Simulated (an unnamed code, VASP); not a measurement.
# HfTe2 in two plane-wave programs, part 2 of 2

Wanted: the spread between two codes on one cell, functional and k mesh. The cell is taken from a series of runs on this material, whose earlier steps may have relaxed, scaled, displaced or heated it; both programs get it as it stands.

VASP 6.6.1 and the unnamed code.

So far: The structure; VASP: zone-centre phonons, LDA.

## 3. The unnamed code: zone-centre phonons, LDA

Level of this step: the unnamed code beside VASP: Kohn-Sham DFT, plane waves, LDA (unnamed code).

The unnamed code runs on its PAW soft_1 files.

The same cell, functional (in two slightly different forms), mesh and smearing now go to the unnamed code, which takes its cutoff from its data sets.

Input file input.yaml:

```yaml
crystal:
  lattice:
    - [3.6878632644, 0.0, 0.0]
    - [-1.8439316322, 3.1937832727, 0.0]
    - [0.0, 0.0, 31.0]
  atoms:
    - { symbol: Hf, position: [0.3333333333, 0.6666666667, 0.3225806452] }
    - { symbol: Te, position: [0.6666666667, 0.3333333333, 0.3830855569] }
    - { symbol: Te, position: [0.6666666667, 0.3333333333, 0.2620757335] }
  periodic: [true, true, false]
kpoints:
  mp_grid: { grid: [12, 12, 1] }
hamiltonian:
  xc: lda
  pseudopotentials: { kind: paw, paw: { folder: soft_1 }, xc_functional: pbe }
scf:
  occupations: { method: gaussian, width: 0.02 }
output:
  eigenvalues: true
phonons:
  method: dfpt
```

Started as:

```
$ dft run input.yaml --threads 4 --pin off --max-ram 16384MiB --backend cpu --events-out ev --progress --plain --runs-dir out
```

Numbers of over 12 decimals in the logs are rounded to 6 here.

What it wrote:

```text
Warning: crystal.symmetry: narrowed to the stabiliser of the run's FFT grids — unitary ops 12 → 6. A phonons.method: dfpt run fills in the rows of the dynamical matrix that it does not solve by its symmetry operations, which is exact only for operations that map its FFT grids onto themselves: filled in by any other, the frequencies could depend on the order in which like atoms are typed, or, by more than the grids' own error, on where the crystal sits among the grids' points. Excluded: 6 operations. The run can therefore solve more perturbations, solve them on more k-points, or both, and cost more. [rest of the remark cut]
Engine: dft, aarch64-unknown-linux-gnu
Pseudopotentials: kind: paw
Pseudopotential: Hf, paw, valence charge 26, recommended cutoff 420 eV (normal), soft_1/Hf.paw
Pseudopotential: Te, paw, valence charge 16, recommended cutoff 420 eV (normal), soft_1/Te.paw
Functional definition: SPW92
  exchange = slater_x
  correlation = pw_c
Crystal: 3 atoms, lattice volume = 365.125 Å³
Basis set: ecut = 420 eV, 7123 PW (Γ), exchange–correlation on 50×50×432 points (8 copies of the dense FFT grid, shifted against one another)
Bands: 35, of which v1, the nominal top of the filled ones, is band 29 counted from 1 (28 counted from 0)
Symmetry: 12 space group operations
k-points: 43 of 144 (irreducible under 2 space group operations, time reversal used)
Non-local potential: Hf, projectors of the file, l = 0: 3, l = 1: 2, l = 2: 2, l = 3: 3
Non-local potential: Te, projectors of the file, l = 0: 2, l = 1: 2, l = 2: 2, l = 3: 1
PAW form: soft (Blöchl's): semilocal exchange-correlation on the pseudo side does not see the compensation charge
PAW frozen core: Hf, regenerated for the run's functional, and the local potential with it (the file was generated under x = pbe(κ = 0.804, μ = 0.219515), c = pbe(β = 0.066725))
PAW frozen core: Te, regenerated for the run's functional, and the local potential with it (the file was generated under x = pbe(κ = 0.804, μ = 0.219515), c = pbe(β = 0.066725))
PAW one-centre angular grid: Hf, 590 points (default); XC on 64 Gauss nodes
PAW one-centre angular grid: Te, 590 points (default); XC on 64 Gauss nodes
Initial density: superposition of atomic densities (neutral atoms: chi_scale 0, normalization atom)
Initial wavefunctions: pseudopotential atomic-orbital guess
Functional: x = slater, c = lda
iter 1 solved again at ethr=1.98e-3 eV; its pass at ethr=3.10e-3 eV (dr2=1.15e0 eV) is discarded
SCF iter   1: F=—  HF=-29134.155881 eV  |F-HF|=—  |Δ(HF+E_count)|=         —  Δρ=1.36e-2  dr2=1.18e0  ethr=1.98e-3  ⟨swp⟩=1.4  Hψ=11850  notcnv=0
preconditioner: auto → LDOS  [insulator: Δε(μ)=0.117 eV  Ē_g=11.239 eV  σ=0.020 eV  W_gap=0.67  n_scr=36 (ndim 8)  ℏωp=10.6 eV  f_vac=0.746  D(μ)=2.16/eV (n_scr^D=10)  ε∞_Penn≈1.9  β→1.0]
SCF iter   2: F=—  HF=-29134.009410 eV  |F-HF|=—  |Δ(HF+E_count)|=   1.46e-1  Δρ=9.19e-3  dr2=9.79e-1  ethr=1.98e-3  ⟨swp⟩=4.8  Hψ=4452  notcnv=0  defer=31
SCF iter   3: F=—  HF=-29133.805493 eV  |F-HF|=—  |Δ(HF+E_count)|=   2.04e-1  Δρ=2.43e-3  dr2=2.89e-2  ethr=1.69e-3  ⟨swp⟩=3.7  Hψ=3527  notcnv=0  defer=71
SCF iter   4: F=—  HF=-29133.798357 eV  |F-HF|=—  |Δ(HF+E_count)|=   7.14e-3  Δρ=9.26e-4  dr2=2.14e-3  ethr=4.98e-5  ⟨swp⟩=3.8  Hψ=3890  notcnv=0  defer=69
SCF iter   5: F=—  HF=-29133.796418 eV  |F-HF|=—  |Δ(HF+E_count)|=   1.94e-3  Δρ=3.70e-4  dr2=6.73e-4  ethr=3.69e-6  ⟨swp⟩=3.0  Hψ=3488  notcnv=0  defer=69
SCF iter   6: F=—  HF=-29133.796452 eV  |F-HF|=—  |Δ(HF+E_count)|=   3.42e-5  Δρ=1.24e-4  dr2=7.09e-5  ethr=1.16e-6  ⟨swp⟩=2.9  Hψ=2642  notcnv=0  defer=69
SCF iter   7: F=—  HF=-29133.796468 eV  |F-HF|=—  |Δ(HF+E_count)|=   1.60e-5  Δρ=2.97e-5  dr2=3.16e-6  ethr=1.22e-7  ⟨swp⟩=2.8  Hψ=2812  notcnv=0  defer=69
SCF iter   8: F=—  HF=-29133.796542 eV  |F-HF|=—  |Δ(HF+E_count)|=   7.38e-5  Δρ=5.39e-6  dr2=1.18e-7  ethr=5.45e-9  ⟨swp⟩=3.2  Hψ=3124  notcnv=0  defer=69
SCF iter   9: F=—  HF=-29133.796542 eV  |F-HF|=—  |Δ(HF+E_count)|=   1.13e-7  Δρ=1.54e-6  dr2=5.03e-9  ethr=2.03e-10  ⟨swp⟩=3.3  Hψ=3033  notcnv=0  defer=69
SCF iter  10: F=—  HF=-29133.796542 eV  |F-HF|=—  |Δ(HF+E_count)|=   8.99e-9  Δρ=4.18e-7  dr2=3.74e-10  ethr=8.68e-12  ⟨swp⟩=3.2  Hψ=2989  notcnv=0  defer=69
SCF iter  11: F=—  HF=-29133.796542 eV  |F-HF|=—  |Δ(HF+E_count)|=   3.04e-9  Δρ=1.40e-7  dr2=5.94e-11  ethr=1.00e-12  ⟨swp⟩=3.4  Hψ=3233  notcnv=0  defer=69
SCF iter  12: F=-29133.796542 eV  HF=-29133.796542 eV  |F-HF|=9.09e-11  |Δ(HF+E_count)|=  2.91e-11  Δρ=3.39e-8  dr2=2.25e-12  ethr=1.00e-12  ⟨swp⟩=21.5  Hψ=11606  notcnv=0
SCF 1 converged in 12 iterations: F = -29133.796542 eV  dr2 = 2.25e-12
  greatest PAW one-centre occupation: 0.999 electrons in one spin orbital (limit 2), on the Te atom at site 2 (counted from 0), in its partial waves of l = 2
DFPT response loops at Γ: preconditioner auto → none (partly filled bands, converged f_vac=0.752); β = 0.50; Broyden in place of MSR1
SCF converged after 12 iterations
Free energy (F): -29133.796542 eV
Harris-Foulkes:  -29133.796542 eV  (|F-HF|=9.09e-11)
Internal energy: -29133.796086 eV  (E = F + TS)
E sigma→0 (E₀):  -29133.796314 eV
Entropy (-TS):   -0.000456 eV (-0.152 meV/atom)
Fermi energy:    -5.318214 eV
--- Per-component energies (eV) ---
  E_band       = -1573.096752
  E_kinetic    = 758.571396
  E_local      = -166545.750043  (includes V_loc(G=0)·N_el)
  E_nonlocal   = 218.061915
  E_hartree    = 82662.017201
  E_xc         = -508.707464
  E_vxc        = -460.673215  (∫ρ·V_xc dr)
  E_paw        = -16494.430135  (= ΣΔE_a)
  E_vpaw       = -867.341277  (= ΣTr[D̂ρ^β])
  E_aug_tail   = 0.000269  (compensation charges beyond the density's cutoff)
  E_ewald      = 70772.626403
  E_core_change = 3.814372  (= ΣΔE_core)
  E_smearing   = -0.000456  (= −TS)
  E_closure    = 0.000000  (closes the sum)
  Σ components = -29133.796542   (vs F -29133.796542, Δ=0.00e0)
--- Band table (eV; the first three rows and the last of 43) ---
  k-point 0: bands = [... 25 lower, -6.0991, -6.0991, -5.1164, -5.1164, -4.4281, -1.6990 (-1.6989°), -1.6990 (-1.6989°), -1.5974, ... 2 higher]
  k-point 1: bands = [... 25 lower, -6.4571, -6.0412, -5.3376, -5.2925, -4.4407, -2.0364, -1.8728 (-1.8728°), -1.7110 (-1.7110°), ... 2 higher]
  k-point 2: bands = [... 25 lower, -7.0425, -5.8914, -5.8817, -5.6947, -4.5710, -2.5276, -1.9710, -1.9371, ... 2 higher]
  k-point 42: bands = [... 25 lower, -8.1750, -7.5708, -7.5442, -6.3071, -4.5791, -2.3790, -1.7098, -1.5361, ... 2 higher]
  ° read free of the cell's end (the report's vacuum.weakly_bound_levels)
--- Phonons (Γ-DFPT): 6 representative perturbations + reference, on 43 of 144 k-points (Σ response iterations 25) ---
  ASR residual: 3.670e-4 → 0.000e0 eV/Å²; symmetrization residual: 2.905e-5 eV/Å²
  The last average, over the group as it would stand without the narrowing to the FFT grids, took up to 8.980e-5 eV/Å² of the zone centre's force constants
  ASR residual per site (eV/Å²): 3.26e-4 3.67e-4 9.38e-6
  Γ frequencies (cm⁻¹): -117.34 -117.34 0.00 0.00 0.00 71.17 71.17 153.26 173.53
  non-analytic LO–TO correction: not included (Born effective charges unavailable; polar crystals: no LO–TO splitting at Γ)
```

Wall time 1.8 min (4 threads of Arm Neoverse V2, shared host); peak memory 1.8 GiB.

## 4. Comparison

Known differences besides the potentials themselves: the unnamed code cuts the interaction across the vacuum, VASP repeats the sheet without a dipole correction; the data sets hold 58 valence electrons in the unnamed code (on its PAW soft_1 files) and 22 in VASP; the cutoff is 420 eV in the unnamed code and 500 eV in VASP; VASP's log shows a relativistic correction to its local exchange, the unnamed code's none. Total energies have different zeros and are not compared.

Compared:

```csv
quantity,unnamed code,VASP,difference
"optical mode 1 to 2 (imaginary, printed as negative) (cm⁻¹)",-117.3,-118.0,+0.6
optical mode 3 to 4 (cm⁻¹),71.2,70.8,+0.52 %
optical mode 5 (cm⁻¹),153.3,152.0,+0.81 %
optical mode 6 (cm⁻¹),173.5,173.5,+0.02 %
```

Modes are paired by rising frequency, not by their patterns, so a pair may set unlike modes beside each other; they are those without the splitting of longitudinal modes. Where the cell holds vacuum, a pressure given here is an average over it and none of the material.

## 5. Summary of results

```
r.m.s. difference of the optical zone-centre modes, each program's sorted by frequency (zone-centre phonons, LDA) : 0.65 cm⁻¹
difference in optical mode 5 (zone-centre phonons, LDA)                                                           : +0.8 %
```

In words: The r.m.s. difference of the optical zone-centre modes, each program's sorted by frequency is 0.65 cm⁻¹ (zone-centre phonons, LDA). The data sets hold unlike numbers of valence electrons (58 in the unnamed code and 22 in VASP), so part of the differences may come from the potentials. Among the rows given in per cent, the largest difference of the zone-centre phonons, LDA pair is in optical mode 5, +0.8 %. Such differences can come from data sets, numerical settings and the points named under the comparisons, not from the functional's error against experiment.

[Lines on the potential files, build, host, timing and source positions are cut from VASP's logs without a mark.]

[Logs are printed without paths, hosts, clocks, repeated set-up lines and the standing remarks that a program may print on its own settings, such as how far it seeks lower states.]

[Hosts, paths, dates, database ids (printed as entryN), source tags and the programs' standing remarks are cut or masked in the printed files.]

[VASP runs that did not converge can be left out without a line of their own.]
